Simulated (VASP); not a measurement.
Method: PBE GGA, VASP's PBE PAW potentials (set 64) (plane waves; VASP).

VASP ran on this input.

File POSCAR:
```
Mo
1
    2.5964100000     0.0000000000     0.0000000000
    0.0000000000     2.5964100000     0.0000000000
    0.0000000000     0.0000000000    17.7893000000
Mo
4
Direct
  0.0000000000   0.0000000000   0.2810680000
  0.0000000000   0.0000000000   0.4270210000
  0.0000000000   0.0000000000   0.5729790000
  0.0000000000   0.0000000000   0.7189320000
```

### KPOINTS
```
Automatic mesh
0
Gamma
9 9 1
0 0 0
```

### INCAR
```
SYSTEM = Mo
PREC = Accurate
ENCUT = 300
EDIFF = 1E-8
NELM = 100
ALGO = Normal
LREAL = .FALSE.
LASPH = .TRUE.
ISMEAR = -1
SIGMA = 0.1
GGA = PE
LMAXMIX = 4
LWAVE = .FALSE.
LCHARG = .FALSE.
ISIF = 2
LEPSILON = .FALSE.
IBRION = 8
NSW = 1
```

POTCAR, in this order: Mo_sv (PBE.64 set). Program: vasp_std.

The cell holds a wide vacuum, so values per volume refer to the whole cell.

Question: Predict the energy per atom (σ→0), largest force, band gap (on the k-mesh).

Answer: 
The energy per atom (σ→0) is -9.436 eV/atom and the band gap (on the k-mesh) is none (metal, semimetal or under 0.01 eV). The largest force comes out as 0.323 eV/Å.

**OSZICAR**
```
...
RMM:  21    -0.807448972489E+00    0.90738E-07   -0.11090E-06  1960   0.676E-04    0.422E-06
RMM:  22    -0.807448974519E+00   -0.20301E-08   -0.14994E-06  2101   0.658E-04    0.780E-06
RMM:  23    -0.807448980176E+00   -0.56570E-08   -0.11070E-06  2131   0.652E-04    0.638E-06
RMM:  24    -0.807448988885E+00   -0.87089E-08   -0.15665E-06  2116   0.648E-04    0.843E-06
RMM:  25    -0.807448981868E+00    0.70163E-08   -0.11581E-06  2034   0.644E-04    0.103E-05
RMM:  26    -0.807449000603E+00   -0.18735E-07   -0.13779E-06  2119   0.643E-04    0.942E-06
RMM:  27    -0.807449003402E+00   -0.27983E-08   -0.11736E-06  2159   0.639E-04    0.101E-05
 Linear response finished
```

The cell is a sheet with vacuum, built from a generated structure.
